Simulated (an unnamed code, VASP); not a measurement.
## AlRh (Al-Rh stack, (100) layers) in two plane-wave programs

One calculation is typed for both programs; each brings its own data sets. How far apart do they land? The cell is taken from a series of runs on this material, whose earlier steps may have relaxed, scaled, displaced or heated it; both programs get it as it stands.

Calculated with the unnamed code; plane waves, with VASP 6.6.1 beside it; PBEsol.

## (1) The starting structure

The cell holds 2 atoms: 1 Al and 1 Rh. Cell: a = 3.035 Å, b = 3.035 Å, c = 27.600 Å, α = 90.0°, β = 90.0°, γ = 90.0°. It derives from AlRh. Vacuum lies along c.

## (2) the unnamed code: zone-centre phonons, PBEsol

The unnamed code runs on its PAW soft_1 files.

Second derivatives magnify differences that forces hide, and they need a tight electronic threshold.

input.yaml

```yaml
crystal:
  lattice:
    - [3.0354590324, 0.0, 0.0]
    - [0.0, 3.0354590324, 0.0]
    - [0.0, 0.0, 27.599999956]
  atoms:
    - { symbol: Al, position: [0.0, 0.0, 0.2158984667] }
    - { symbol: Rh, position: [0.5, 0.5, 0.2514928384] }
  periodic: [true, true, false]
kpoints:
  mp_grid: { grid: [6, 6, 1] }
hamiltonian:
  xc: pbesol
  pseudopotentials: { kind: paw, paw: { folder: soft_1 }, xc_functional: pbe }
scf:
  occupations: { method: methfessel_paxton, width: 0.2 }
output:
  eigenvalues: true
phonons:
  method: dfpt
  qmesh: [2, 2, 1]
  temperatures: { t_max: 1000, t_step: 50 }
  qpath:
    path: [[0.0, 0.0, 0.0], [0.0, 0.5, 0.0], [0.5, 0.5, 0.0], [0.0, 0.0, 0.0]]
    npoints: 10
```

On the command line:

```bash
$ dft run input.yaml --threads 4 --pin off --max-ram 12288MiB --backend cpu --events-out ev --progress --plain --runs-dir out
```

Numbers of over 12 decimals in the logs are rounded to 6 here.

What it wrote:

```text
Engine: dft, aarch64-unknown-linux-gnu
Pseudopotentials: kind: paw
Pseudopotential: Al, paw, valence charge 3, recommended cutoff 420 eV (normal), soft_1/Al.paw
Pseudopotential: Rh, paw, valence charge 17, recommended cutoff 420 eV (normal), soft_1/Rh.paw
Functional definition: PBEsol
  exchange = pbesol_x
  correlation = pbesol_c
Crystal: 2 atoms, lattice volume = 254.307 Å³
Basis set: ecut = 420 eV, 4909 PW (Γ), exchange–correlation on 48×48×384 points (8 copies of the dense FFT grid, shifted against one another)
Bands: 14, of which v1, the nominal top of the filled ones, is band 10 counted from 1 (9 counted from 0)
Symmetry: 8 space group operations
k-points: 10 of 36
Non-local potential: Al, projectors of the file, l = 0: 2, l = 1: 2, l = 2: 1
Non-local potential: Rh, projectors of the file, l = 0: 3, l = 1: 2, l = 2: 2, l = 3: 1
PAW form: soft (Blöchl's): semilocal exchange-correlation on the pseudo side does not see the compensation charge
PAW frozen core: Al, regenerated for the run's functional, and the local potential with it (the file was generated under x = pbe(κ = 0.804, μ = 0.219515), c = pbe(β = 0.066725))
PAW frozen core: Rh, regenerated for the run's functional, and the local potential with it (the file was generated under x = pbe(κ = 0.804, μ = 0.219515), c = pbe(β = 0.066725))
PAW one-centre angular grid: Al, 110 points (default); XC on 64 Gauss nodes
PAW one-centre angular grid: Rh, 590 points (default); XC on 64 Gauss nodes
Initial density: superposition of atomic densities (neutral atoms: chi_scale 0, normalization atom)
Initial wavefunctions: pseudopotential atomic-orbital guess
Functional: x = pbesol(κ = 0.804, μ = 0.123457), c = pbesol(β = 0.046)
SCF iter   1: F=—  HF=-6863.996760 eV  |F-HF|=—  |Δ(HF+E_count)|=         —  Δρ=2.43e-2  dr2=3.41e0  ethr=3.10e-3  ⟨swp⟩=13.1  Hψ=1407  notcnv=0
preconditioner: auto → LDOS  [metal: Δε(μ)=0.120 eV  Ē_g=7.391 eV  σ=0.200 eV  W_gap=0.43  n_scr=14 (ndim 8)  ℏωp=8.1 eV  f_vac=0.780  D(μ)=1.86/eV (n_scr^D=10)  β→1.0]
SCF iter   2: F=—  HF=-6863.073870 eV  |F-HF|=—  |Δ(HF+E_count)|=   9.23e-1  S|Δr|=    0.00e0  Δρ=1.80e-2  dr2=1.06e0  ethr=3.10e-3  ⟨swp⟩=4.6  Hψ=496  notcnv=0
SCF iter   3: F=—  HF=-6862.817536 eV  |F-HF|=—  |Δ(HF+E_count)|=   2.56e-1  S|Δr|=    0.00e0  Δρ=2.73e-3  dr2=2.73e-2  ethr=3.10e-3  ⟨swp⟩=4.4  Hψ=490  notcnv=0
SCF iter   4: F=—  HF=-6862.815314 eV  |F-HF|=—  |Δ(HF+E_count)|=   2.22e-3  S|Δr|=    0.00e0  Δρ=6.23e-4  dr2=4.13e-3  ethr=1.37e-4  ⟨swp⟩=2.9  Hψ=307  notcnv=0
SCF iter   5: F=—  HF=-6862.815207 eV  |F-HF|=—  |Δ(HF+E_count)|=   1.07e-4  S|Δr|=    0.00e0  Δρ=3.07e-4  dr2=8.98e-4  ethr=2.06e-5  ⟨swp⟩=2.8  Hψ=248  notcnv=0
SCF iter   6: F=—  HF=-6862.815109 eV  |F-HF|=—  |Δ(HF+E_count)|=   9.74e-5  S|Δr|=    0.00e0  Δρ=1.48e-4  dr2=7.50e-5  ethr=4.49e-6  ⟨swp⟩=3.1  Hψ=239  notcnv=0
SCF iter   7: F=—  HF=-6862.815118 eV  |F-HF|=—  |Δ(HF+E_count)|=   9.05e-6  S|Δr|=    0.00e0  Δρ=7.18e-5  dr2=1.72e-5  ethr=3.75e-7  ⟨swp⟩=3.1  Hψ=268  notcnv=0
SCF iter   8: F=—  HF=-6862.815114 eV  |F-HF|=—  |Δ(HF+E_count)|=   4.39e-6  S|Δr|=    0.00e0  Δρ=1.28e-5  dr2=5.96e-7  ethr=8.58e-8  ⟨swp⟩=3.0  Hψ=233  notcnv=0
SCF iter   9: F=—  HF=-6862.815177 eV  |F-HF|=—  |Δ(HF+E_count)|=   6.36e-5  S|Δr|=    0.00e0  Δρ=2.90e-6  dr2=2.48e-8  ethr=2.98e-9  ⟨swp⟩=3.2  Hψ=309  notcnv=0
SCF iter  10: F=—  HF=-6862.815178 eV  |F-HF|=—  |Δ(HF+E_count)|=   6.10e-8  S|Δr|=    0.00e0  Δρ=4.59e-7  dr2=6.55e-10  ethr=1.24e-10  ⟨swp⟩=3.5  Hψ=315  notcnv=0
SCF iter  11: F=—  HF=-6862.815178 eV  |F-HF|=—  |Δ(HF+E_count)|=   4.05e-9  S|Δr|=    0.00e0  Δρ=1.35e-7  dr2=5.62e-11  ethr=3.28e-12  ⟨swp⟩=3.1  Hψ=285  notcnv=0
SCF iter  12: F=-6862.815178 eV  HF=-6862.815178 eV  |F-HF|=9.28e-11  |Δ(HF+E_count)|=  7.37e-10  S|Δr|=    0.00e0  Δρ=3.03e-8  dr2=5.44e-12  ethr=1.00e-12  ⟨swp⟩=16.1  Hψ=1297  notcnv=0
SCF 1 converged in 12 iterations: F = -6862.815178 eV  dr2 = 5.44e-12
  greatest PAW one-centre occupation: 0.999 electrons in one spin orbital (limit 2), on the Rh atom at site 1 (counted from 0), in its partial waves of l = 0
phonons: the bands overlap, so this run is a metal and interpolates without the dipole-dipole term. If the crystal is really an insulator or semiconductor, its LO-TO splitting is missing
NSCF: frozen V_eff on 10 k-points
WARN: eigensolver did not converge in 8 slots of this pass, the one above among them; of largest residual over every band (k=4): 1 band(s) unlocked (lowest unlocked band 13, counted from 0; max residual 9.79e-4 eV among the unlocked bands, 9.79e-4 eV over every band); of lowest unlocked band (k=1): band 13
NSCF: frozen V_eff on 16 k-points
DFPT response loops at q = (0, 0, 0) (fractional): preconditioner auto → none (partly filled bands, converged f_vac=0.795); β = 0.50; Broyden in place of MSR1
NSCF: frozen V_eff on 32 k-points
DFPT response loops at q = (0, -0.5, 0) (fractional): mixed as the last ones told, above
NSCF: frozen V_eff on 32 k-points
DFPT response loops at q = (-0.5, -0.5, 0) (fractional): mixed as the last ones told, above
SCF converged after 12 iterations
Stability not checked: this state was not tested for a lower state beside it, because cold or Methfessel-Paxton smearing, or corrected tetrahedra, fill the levels in a way that the test cannot read (fill_not_monotonic; see scf.lower_state_search)
Free energy (F): -6862.815178 eV
Harris-Foulkes:  -6862.815178 eV  (|F-HF|=9.28e-11)
Internal energy: -6862.822920 eV  (E = F + TS)
E sigma→0 (E₀):  -6862.817113 eV
Entropy (-TS):   0.007742 eV (3.871 meV/atom)
Fermi energy:    -4.030116 eV
Step filling:    the computed levels leave a gap of 0.3172 eV = 1.6 smearing widths at the electron count; against every level under it full and every level over it empty, smearing changes F+E_penalty+E_count by +3.686 meV and its σ→0 estimate by +1.751 meV
--- Per-component energies (eV) ---
  E_band       = -550.713208
  E_kinetic    = 562.196890
  E_local      = -26584.881785  (includes V_loc(G=0)·N_el)
  E_nonlocal   = 314.449459
  E_hartree    = 12866.841737
  E_xc         = -236.695512
  E_vxc        = -280.123857  (∫ρ·V_xc dr)
  E_paw        = -3999.020103  (= ΣΔE_a)
  E_vpaw       = -296.037490  (= ΣTr[D̂ρ^β])
  E_aug_tail   = 0.000079  (compensation charges beyond the density's cutoff)
  E_ewald      = 10213.990974
  E_core_change = 0.295340  (= ΣΔE_core)
  E_smearing   = 0.007742  (= −TS)
  E_closure    = 0.000000  (closes the sum)
  Σ components = -6862.815178   (vs F -6862.815178, Δ=0.00e0)
--- Band table (eV; the first three rows and the last of 10) ---
  k-point 0: bands = [... 6 lower, -8.0465, -5.6680, -5.6680, -5.4312, -4.6511, -2.0653 (-2.0654°), -0.6760, 0.2130]
  k-point 1: bands = [... 6 lower, -7.6452, -6.0956, -5.8599, -5.5695, -4.2557, -1.5860 (-1.5861°), -0.2743, 0.5526]
  k-point 2: bands = [... 6 lower, -6.6511, -6.4738, -6.2905, -5.5036, -3.5239, -2.3800, 0.0949, 0.8662]
  k-point 9: bands = [... 6 lower, -7.7360, -5.4505, -4.1919, -2.8941, -2.8941, -1.8572, -0.3276, 2.2181]
  ° read free of the cell's end (the report's vacuum.weakly_bound_levels)
--- Phonons (Γ-DFPT): 4 representative perturbations + reference (Σ response iterations 19) ---
  ASR residual: 3.249e-5 → 0.000e0 eV/Å²; symmetrization residual: 1.507e-5 eV/Å²
  ASR residual per site (eV/Å²): 1.72e-5 3.25e-5
  Γ frequencies (cm⁻¹): 0.00 0.00 0.00 310.69 348.62 348.62
--- Phonons (arbitrary-q DFPT): 3 irreducible q on the 2×2×1 mesh ---
  q = [0.0000, 0.0000, 0.0000] (star 1, of the zone-centre solve; hermiticity 3.15e-6, symmetrization 4.03e-13): -0.00 -0.00 -0.00 310.69 348.62 348.62
  q = [0.0000, -0.5000, 0.0000] (star 2, 6 solved perturbations on 16 of 36 k-point pairs; hermiticity 3.28e-7, symmetrization 1.72e-9): 33.05 83.38 168.56 302.01 319.47 410.64
  q = [-0.5000, -0.5000, 0.0000] (star 1, 4 solved perturbations in 52 linear systems a pass and spin channel, the states on 16 of 36 k-point pairs; hermiticity 6.74e-7, symmetrization 9.42e-10): 100.70 100.70 138.67 247.82 382.14 382.14
  sum rule: each row above includes the acoustic sum rule's correction from the zone centre's row sums; it moved no ω² by more than (0.42 cm⁻¹)²
  mesh force constants: q→R imaginary residual 2.08e-17; ASR residual 3.249e-5 → 0.000e0 eV/Å²; symmetrization residual 5.329e-15 eV/Å²
  interpolated dispersion: 31 rows × 6 modes
  density of states and harmonic sums: on the 20×20×1 q-mesh, interpolated from the force constants of a 2×2×1 supercell (no non-analytic term)
  largest difference from the sums on the solved wave vectors: F 3.63e-2 eV, S 5.64e-5 and C_V 2.00e-5 eV/K
  zero-point energy: 0.078785 eV/cell   skipped modes (ω ≤ 0): 35, of them read as no rigid motion or as one in doubt: 32 (5.100e-1 modes/cell left out, lowest -41.89 cm⁻¹)   left out of the sums: 8.63e-2 of the cell's modes: C_V's classical limit lies that fraction below 3 k_B per atom; for a crystal, a wire or a layer, F and S can be off by more, and a phonons.interpolated_qmesh denser along its periods is the remedy for the sampling
```

It took 34 s on 4 threads of Arm Neoverse V1, shared host; peak memory 0.8 GiB.

(Part 1 of 2 ends here.)

[Lines on the potential files, build, host, timing and source positions are cut from VASP's logs without a mark.]

[Logs are printed without paths, hosts, clocks, repeated set-up lines and the standing remarks that a program may print on its own settings, such as how far it seeks lower states.]

[Hosts, paths, dates, database ids (printed as entryN), source tags and the programs' standing remarks are cut or masked in the printed files.]

[VASP runs that did not converge can be left out without a line of their own.]
